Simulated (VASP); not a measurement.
Calculation: PBEsol GGA, VASP's PBE PAW potentials (set 64) (plane waves; VASP).

The input files of a VASP run:

**INCAR**
```
LMAXMIX = 6   ! l cut-off of mixed one-centre charges
SYSTEM = CeO2
EDIFF = 1E-6
ENCUT = 400
ALGO = Normal
LCHARG = F
LASPH = T
ISMEAR = 0
LORBIT = 11   ! lm-projected
LWAVE = F
ISPIN = 2   ! spin-polarised
SIGMA = 0.05   ! width (eV)
LREAL = F   ! projection in real space or not
GGA = PS
PREC = Accurate
ISIF = 2
NELM = 100
```

### POSCAR
```
CeO2
1
    0.0000000000     2.7337250000     2.7337250000
    2.7337250000     0.0000000000     2.7337250000
    2.7337250000     2.7337250000     0.0000000000
Ce O
1 2
Direct
  0.0000000000   0.0000000000   0.0000000000
  0.2500000000   0.2500000000   0.2500000000
  0.7500000000   0.7500000000   0.7500000000
```

File KPOINTS:
```
Automatic mesh
0
Gamma
10 10 10
0 0 0
```

POTCAR, in this order: Ce O (PBE.64 set). Program: vasp_std. The INCAR's line for the spin-polarised start is left out here.

The resulting files:

File OSZICAR:
```
       N       E                     dE             d eps       ncg     rms          rms(c)
DAV:   1     0.210969939096E+03    0.21097E+03   -0.95437E+03  3220   0.148E+03
DAV:   2     0.245118103647E+01   -0.20852E+03   -0.19479E+03  4610   0.279E+02
DAV:   3    -0.311017868478E+02   -0.33553E+02   -0.29941E+02  3883   0.138E+02
DAV:   4    -0.324524666469E+02   -0.13507E+01   -0.13499E+01  4888   0.282E+01
DAV:   5    -0.325227467911E+02   -0.70280E-01   -0.70273E-01  5432   0.553E+00    0.293E+01
DAV:   6    -0.308331802219E+02    0.16896E+01   -0.78551E+01  4748   0.528E+01    0.262E+01
DAV:   7    -0.295118448940E+02    0.13213E+01   -0.13429E+02  4766   0.113E+02    0.200E+01
DAV:   8    -0.287703818214E+02    0.74146E+00   -0.34898E+00  3828   0.177E+01    0.129E+01
DAV:   9    -0.276029188591E+02    0.11675E+01   -0.53009E+00  4689   0.189E+01    0.162E+00
DAV:  10    -0.275854691816E+02    0.17450E-01   -0.20526E-01  5130   0.351E+00    0.116E+00
DAV:  11    -0.275649755613E+02    0.20494E-01   -0.50961E-02  4845   0.213E+00    0.113E+00
DAV:  12    -0.275604005286E+02    0.45750E-02   -0.18931E-02  4842   0.825E-01    0.633E-01
DAV:  13    -0.275510587739E+02    0.93418E-02   -0.65129E-02  4584   0.247E+00    0.248E-01
DAV:  14    -0.275515621130E+02   -0.50334E-03   -0.65583E-03  5334   0.582E-01    0.313E-01
DAV:  15    -0.275513503587E+02    0.21175E-03   -0.80938E-04  4692   0.263E-01    0.126E-01
DAV:  16    -0.275512592589E+02    0.91100E-04   -0.83283E-04  4357   0.279E-01    0.305E-02
DAV:  17    -0.275512556506E+02    0.36083E-05   -0.94117E-05  5151   0.797E-02    0.322E-02
DAV:  18    -0.275512551085E+02    0.54219E-06   -0.14605E-05  4286   0.379E-02    0.705E-03
DAV:  19    -0.275512552426E+02   -0.13415E-06   -0.33836E-06  3247   0.166E-02
   1 F= -.27551255E+02 E0= -.27551255E+02  d E =-.139599E-11  mag=    -0.0000
```

File OUTCAR:
```
------------------------ aborting loop because EDIFF is reached ----------------------------------------
  FORCE on cell =-STRESS in cart. coord.  units (eV):
  Direction    XX          YY          ZZ          XY          YZ          ZX
  --------------------------------------------------------------------------------------
  Total       -3.0208146     -3.0208146     -3.0208146     -0.0000000     -0.0000000      0.0000000
  in kB     -118.4513983   -118.4513983   -118.4513983     -0.0000000     -0.0000000      0.0000000
  external PRESSURE =    -118.4513983 kB  Pullay stress =       0.0000000 kB
  volume of cell :       40.86
      direct lattice vectors                 reciprocal lattice vectors
     0.000000000  2.733725000  2.733725000    -0.182900621  0.182900621  0.182900621
     2.733725000  0.000000000  2.733725000     0.182900621 -0.182900621  0.182900621
     2.733725000  2.733725000  0.000000000     0.182900621  0.182900621 -0.182900621
 POSITION                                       TOTAL-FORCE (eV/Angst)
 -----------------------------------------------------------------------------------
      0.00000      0.00000      0.00000        -0.000000     -0.000000     -0.000000
      1.36686      1.36686      1.36686         0.000000      0.000000      0.000000
      4.10059      4.10059      4.10059        -0.000000      0.000000     -0.000000
 -----------------------------------------------------------------------------------
    total drift:                                0.000000      0.000000      0.000000
  FREE ENERGIE OF THE ION-ELECTRON SYSTEM (eV)
  ---------------------------------------------------
  free  energy   TOTEN  =       -27.5512552426 eV

  energy  without entropy=      -27.5512552426  energy(sigma->0) =      -27.55125524

 total charge

# of ion       s       p       d       f       tot
--------------------------------------------------
    1        1.992   5.790   0.866   0.943   9.591
    2        1.596   3.422   0.000   0.000   5.018
    3        1.596   3.422   0.000   0.000   5.018
--------------------------------------------------
tot          5.184  12.634   0.866   0.943  19.626

 magnetization (x)

# of ion       s       p       d       f       tot
--------------------------------------------------
    1       -0.000  -0.000   0.000   0.000  -0.000
    2       -0.000  -0.000   0.000   0.000  -0.000
    3       -0.000  -0.000   0.000   0.000  -0.000
--------------------------------------------------
tot         -0.000  -0.000   0.000   0.000  -0.000
```
(Selected blocks of OUTCAR.)

At this cut-off the stress carries a Pulay error, which pulls relaxed volumes low. The run has a spin-polarised start, with a moment of 1 μB on Ce and none on O, and it ends without moments.

The structure comes from a computed database's CeO2 entry; how it stands against other phases isn't given here. The cell was not relaxed at this level. The run is one of a series of settings (ISPIN = 2, a spin-polarised start, where the base run is not spin-polarised), some of them coarse on purpose.
